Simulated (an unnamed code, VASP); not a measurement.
## Cross-check of NbGe2N4 (NbGe2N4 bilayer, AB) between VASP and the unnamed code

Wanted: the spread between two codes on one cell, functional and k mesh. Of the first pair: The structure shown is the start of the unnamed-code relaxation below; VASP solves that cell, so the two are compared at the walk's first step.

Calculated with the unnamed code; plane waves, with VASP 6.6.1 beside it; PBEsol with D3(BJ).

## 1. The starting structure

The cell holds 14 atoms: 8 N, 4 Ge and 2 Nb. Its edges and angles: a = 3.020 Å, b = 3.020 Å, c = 67.151 Å, α = 90.0°, β = 90.0°, γ = 120.0°. Vacuum lies along c.

Coordinates:

```xyz
14
Lattice="3.0200 0.0000 0.0000 -1.5100 2.6154 0.0000 0.0000 0.0000 67.1514" Properties=species:S:1:pos:R:3
N     0.0000    0.0000   24.5500
N     0.0000    1.7436   26.9778
N     0.0000    1.7436   29.5479
N     0.0000    0.0000   31.9757
N     0.0000    1.7436   35.1757
N     1.5100    0.8718   37.6034
N     1.5100    0.8718   40.1736
N     0.0000    1.7436   42.6014
Ge    0.0000    1.7436   25.1378
Ge    0.0000    1.7436   31.3879
Ge    1.5100    0.8718   35.7634
Ge    1.5100    0.8718   42.0136
Nb    0.0000    0.0000   28.2628
Nb    0.0000    1.7436   38.8885
```

## 2. The unnamed code: relaxation, PBEsol with D3(BJ)

The unnamed code runs on its default PAW (the set named soft_2) files.

The two programs are compared at the cell with which this relaxation starts, whose forces are those of its first step.

Contents of input.yaml:

```yaml
crystal:
  lattice:
    - [3.02, 0.0, 0.0]
    - [-1.51, 2.6153967194, 0.0]
    - [0.0, 0.0, 67.1513641405]
  atoms:
    - { symbol: "N", position: [0.0, 0.0, 0.3655919774] }
    - { symbol: Ge, position: [0.3333333333, 0.6666666667, 0.3743448021] }
    - { symbol: "N", position: [0.3333333333, 0.6666666667, 0.4017455858] }
    - { symbol: Nb, position: [0.0, 0.0, 0.4208826045], spin: 1.0 }
    - { symbol: "N", position: [0.3333333333, 0.6666666667, 0.4400196232] }
    - { symbol: Ge, position: [0.3333333333, 0.6666666667, 0.4674204068] }
    - { symbol: "N", position: [0.0, 0.0, 0.4761732316] }
    - { symbol: "N", position: [0.3333333333, 0.6666666667, 0.5238267684] }
    - { symbol: Ge, position: [0.6666666667, 0.3333333333, 0.5325795932] }
    - { symbol: "N", position: [0.6666666667, 0.3333333333, 0.5599803768] }
    - { symbol: Nb, position: [0.3333333333, 0.6666666667, 0.5791173955], spin: -1.0 }
    - { symbol: "N", position: [0.6666666667, 0.3333333333, 0.5982544142] }
    - { symbol: Ge, position: [0.6666666667, 0.3333333333, 0.6256551979] }
    - { symbol: "N", position: [0.3333333333, 0.6666666667, 0.6344080226] }
  periodic: [true, true, false]
magnetization:
  spin_polarized: true
kpoints:
  mp_grid: { grid: [12, 12, 1] }
hamiltonian:
  xc: pbesol
  dispersion: d3bj
scf:
  occupations: { method: fermi_dirac, width: 0.05 }
  convergence: { dr2_threshold: 1.0e-09 }
relax:
  f_tol: 0.004
  max_steps: 90
  cell: {}
output:
  write_potential: true
  write_density: true
  volumetric_format: npy
```

Launch:

```console
$ dft run input.yaml --threads 8 --pin off --max-ram 12288MiB --backend cpu --events-out ev --progress --plain --runs-dir out
```

Numbers of over 12 decimals in the logs are rounded to 6 here.

The program printed:

```text
Warning: relax.cell: scf.convergence.dr2_threshold = 1e-9 eV is looser than the 1.77918072107e-10 eV advised for a relaxation that steers and ends on the stress (1e-10 eV for each atom of the cell: 14, times the square of relax.cell.stress_2d_tol = 0.05 N/m over 28.1 Å (the atoms' height at the walk's start and 5 Å past either face), 1.782e-2 GPa, over a crystal's default 0.05). What an SCF threshold leaves in a stress goes as its square root, and in the free energy as the threshold itself, and one threshold admits the most on a small cell: [figures from the program's tests cut] Set scf.convergence.dr2_threshold to 1.77918072107e-10 eV or tighter. [rest of the remark cut]
Engine: dft, aarch64-unknown-linux-gnu
Pseudopotentials: kind: paw
Pseudopotential: N, paw, valence charge 5, recommended cutoff 420 eV (normal), N.paw
Pseudopotential: Ge, paw, valence charge 14, recommended cutoff 420 eV (normal), Ge.paw
Pseudopotential: Nb, paw, valence charge 13, recommended cutoff 420 eV (normal), Nb.paw
Functional definition: PBEsol
  exchange = pbesol_x
  correlation = pbesol_c
Crystal: 14 atoms, lattice volume = 530.395 Å³
Basis set: ecut = 420 eV, 10197 PW (Γ), exchange–correlation on 48×48×900 points (8 copies of the dense FFT grid, shifted against one another)
Bands: 76, of which v1, the nominal top of the filled ones, is band 61 counted from 1 (60 counted from 0)
Symmetry: 6 space group operations
Space group: P3m1 (ITA 156), of the structure as read, at distance tolerance 8.1e-5 Å
Magnetic group: BNS 156.49 (UNI 1279), of the structure as read, at distance tolerance 8.1e-5 Å
k-points: 19 of 144 (time reversal used)
Non-local potential: N, projectors of the file, l = 0: 2, l = 1: 2, l = 2: 1
Non-local potential: Ge, projectors of the file, l = 0: 2, l = 1: 2, l = 2: 3, l = 3: 1
Non-local potential: Nb, projectors of the file, l = 0: 3, l = 1: 2, l = 2: 2, l = 3: 1
PAW form: soft (Blöchl's): semilocal exchange-correlation on the pseudo side does not see the compensation charge
PAW frozen core: N, regenerated for the run's functional, and the local potential with it (the file was generated under x = pbe(κ = 0.804, μ = 0.219515), c = pbe(β = 0.066725))
PAW frozen core: Ge, regenerated for the run's functional, and the local potential with it (the file was generated under x = pbe(κ = 0.804, μ = 0.219515), c = pbe(β = 0.066725))
PAW frozen core: Nb, regenerated for the run's functional, and the local potential with it (the file was generated under x = pbe(κ = 0.804, μ = 0.219515), c = pbe(β = 0.066725))
PAW one-centre angular grid: N, 110 points (default); XC on 64 Gauss nodes
PAW one-centre angular grid: Ge, 590 points (default); XC on 64 Gauss nodes
PAW one-centre angular grid: Nb, 590 points (default); XC on 64 Gauss nodes
Initial density: superposition of atomic densities (neutral atoms: chi_scale 0, normalization atom)
Starting moments: Σ|m| = 2 μB on 2 of 14 sites
Starting magnetic order: compensated ferrimagnet; no operation exchanges its spin sublattices
Initial wavefunctions: pseudopotential atomic-orbital guess
Functional: x = pbesol(κ = 0.804, μ = 0.123457), c = pbesol(β = 0.046)
SCF iter   1: F=—  HF=-29055.512330 eV  |F-HF|=—  |Δ(HF+E_count)|=         —  Δρ=4.76e-2 (↑4.76e-2 ↓4.76e-2)  dr2=5.70e1  dr2_m=7.54e-2  M=0.000 μB ∫|m|=1.813 μB  β_m=0.30  ethr=3.10e-3  ⟨swp⟩=10.5  Hψ=16914  notcnv=0  defer=174
Mixer restart at iter 1: flushing history
preconditioner: auto → LDOS  [metal: Δε(μ)=0.090 eV  Ē_g=19.355 eV  σ=0.050 eV  W_gap=0.42  n_scr=44 (ndim 8)  ℏωp=17.5 eV  f_vac=0.681  D(μ)=3.27/eV (n_scr^D=22)]
spin=Collinear: LDOS preconditioning applied to the charge; magnetization (m = ρ↑ − ρ↓) channel mixes plain (no charge-response kernel on spin).
SCF iter   2: F=—  HF=-29043.300805 eV  |F-HF|=—  |Δ(HF+E_count)|=    1.22e1  Δρ=2.02e-2 (↑2.02e-2 ↓2.02e-2)  dr2=1.01e1  dr2_m=3.43e-2  M=0.000 μB ∫|m|=1.725 μB  β_m=0.39  ethr=3.10e-3  ⟨swp⟩=4.6  Hψ=7931  notcnv=0  defer=356
SCF iter   3: F=—  HF=-29041.513209 eV  |F-HF|=—  |Δ(HF+E_count)|=    1.79e0  Δρ=7.75e-3 (↑7.72e-3 ↓7.75e-3)  dr2=7.29e-1  dr2_m=8.30e-3  M=0.002 μB ∫|m|=1.604 μB  β_m=0.54  ethr=3.10e-3  ⟨swp⟩=3.8  Hψ=6208  notcnv=0  defer=340
[...]
SCF converged after 4 iterations
Magnetization: 0.0259 μB (61.0130 up, 60.9870 down)
Absolute magnetization: 1.4162 μB (∫|ρ↑−ρ↓|, with the PAW one-centre terms)
Spin contamination: 0.5815 ħ² per cell (⟨S²⟩ above its minimum at these occupations)
Per-site moments (μB) at R_I (Å): [(0.00593751, 0.765222), (0.00294951, 0.765222), (0.00347617, 0.767756), (0.289715, 0.877907), (0.00405764, 0.767954), (0.00293932, 0.763062), (0.00607403, 0.763062), (-0.00459444, 0.764922), (-0.00283599, 0.764922), (-0.0031687, 0.765908), (-0.279461, 0.878404), (-0.00406369, 0.767796), (-0.00289796, 0.765250), (-0.00584863, 0.765250)]
Free energy (F): -29041.865445 eV
Harris-Foulkes:  -29041.865445 eV  (|F-HF|=7.71e-10)
Internal energy: -29041.829119 eV  (E = F + TS)
E sigma→0 (E₀):  -29041.847282 eV
Entropy (-TS):   -0.036326 eV (-2.595 meV/atom)
Fermi energy:    -5.729139 eV
--- Per-component energies (eV) ---
  E_band       = -2777.324493
  E_kinetic    = 2288.625326
  E_local      = -1746526.001265  (includes V_loc(G=0)·N_el)
  E_nonlocal   = 2304.834787
  E_hartree    = 871050.265990
  E_xc         = -1126.620518
  E_vxc        = -1294.842177  (∫ρ·V_xc dr)
  E_paw        = -14947.413098  (= ΣΔE_a)
  E_vpaw       = -1650.470158  (= ΣTr[D̂ρ^β])
  E_aug_tail   = 0.001753  (compensation charges beyond the density's cutoff)
  E_ewald      = 857913.390511
  E_disp       = -3.186558  (pairwise vdW)
  E_core_change = 4.273953  (= ΣΔE_core)
  E_smearing   = -0.036326  (= −TS)
  E_closure    = 0.000000  (closes the sum)
  Σ components = -29041.865445   (vs F -29041.865445, Δ=0.00e0)
--- Forces (eV/Å), atoms counted from 1 ---
  atom   1  N     -0.00000000    -0.00000000     0.00000540
  atom   2  Ge     0.00000000     0.00000000    -0.00022172
  atom   3  N      0.00000000    -0.00000000     0.00067203
  atom   4  Nb     0.00000000    -0.00000000    -0.00014068
  atom   5  N      0.00000000    -0.00000000    -0.00014221
  atom   6  Ge     0.00000000     0.00000000    -0.00023611
  atom   7  N     -0.00000000    -0.00000000     0.00025113
  atom   8  N      0.00000000    -0.00000000    -0.00011434
  atom   9  Ge     0.00000000     0.00000000     0.00019627
  atom  10  N     -0.00000000    -0.00000000     0.00010554
  atom  11  Nb     0.00000000    -0.00000000     0.00017656
  atom  12  N      0.00000000    -0.00000000    -0.00072237
  atom  13  Ge     0.00000000     0.00000000     0.00007376
  atom  14  N     -0.00000000    -0.00000000     0.00009688
  max |Σ_I F_I| component: 1.55e-7 eV/Å
--- 2D stress c σ (N/m, compression-positive) ---
        0.015521       0.000000      -0.000000
        0.000000       0.015521       0.000000
       -0.000000       0.000000       0.000000
  P = ½ c Tr σ = 0.0155 N/m
--- Band table (eV; the first three rows and the last of 38) ---
  k-point 0 ↑: bands = [... 57 lower, -7.8675, -7.6041, -6.9545, -5.4185, -5.0326, -3.6557, -3.5817, -3.2311, ... 11 higher]
  k-point 1 ↑: bands = [... 57 lower, -7.9849, -7.3442, -6.9054, -5.2436, -4.8376, -3.4321, -3.3554, -3.2807, ... 11 higher]
  k-point 2 ↑: bands = [... 57 lower, -8.1195, -7.3244, -7.0209, -5.4895, -4.9805, -3.3702, -3.1742, -2.9485, ... 11 higher]
  k-point 18 ↓: bands = [... 57 lower, -7.7642, -7.1567, -7.1080, -5.6812, -5.1665, -3.6931, -3.1173, -1.6011, ... 11 higher]
  the weakly bound empty levels are not read free of the cell's end (no_gap_told)
--- Relaxed structure (11 steps of the walk, 10 accepted, 2 SCFs on fresh bases) ---
  F+E_penalty+E_count = -29041.86544535 eV   max|allowed force component| = 7.224e-4 eV/Å   (the final SCF, on the basis selected at the relaxed cell)
  cell:  # Å, volume = 535.9300 Å³
    - [3.035717, 0.0, 0]
    - [-1.517858, 2.629008, 0]
    - [0, 0, 67.1513641405]
  atoms:
    - { symbol: N, position: [-2.4283660460225326e-17, 1.982541115413606e-17, 0.370983] }
    - { symbol: Ge, position: [0.333333, 0.666667, 0.380035] }
    - { symbol: N, position: [0.333333, 0.666667, 0.407752] }
    - { symbol: Nb, position: [-2.5688237641798858e-17, 1.9825411154136027e-17, 0.425781] }
    - { symbol: N, position: [0.333333, 0.666667, 0.443760] }
    - { symbol: Ge, position: [0.333333, 0.666667, 0.471484] }
    - { symbol: N, position: [-2.790160112463195e-17, 1.9825411154136082e-17, 0.480295] }
    - { symbol: N, position: [0.333333, 0.666667, 0.519565] }
    - { symbol: Ge, position: [0.666667, 0.333333, 0.528583] }
    - { symbol: N, position: [0.666667, 0.333333, 0.556234] }
    - { symbol: Nb, position: [0.333333, 0.666667, 0.574251] }
    - { symbol: N, position: [0.666667, 0.333333, 0.592262] }
    - { symbol: Ge, position: [0.666667, 0.333333, 0.619980] }
    - { symbol: N, position: [0.333333, 0.666667, 0.629035] }
```

Run time: 13 min. Hardware: 8 threads of Arm Neoverse N1, shared host; peak memory 2.7 GiB.

[end of part 1 of 3]

[Lines on the potential files, build, host, timing and source positions are cut from VASP's logs without a mark.]

[Logs are printed without paths, hosts, clocks, repeated set-up lines and the standing remarks that a program may print on its own settings, such as how far it seeks lower states.]

[Hosts, paths, dates, database ids (printed as entryN), source tags and the programs' standing remarks are cut or masked in the printed files.]

[VASP runs that did not converge can be left out without a line of their own.]
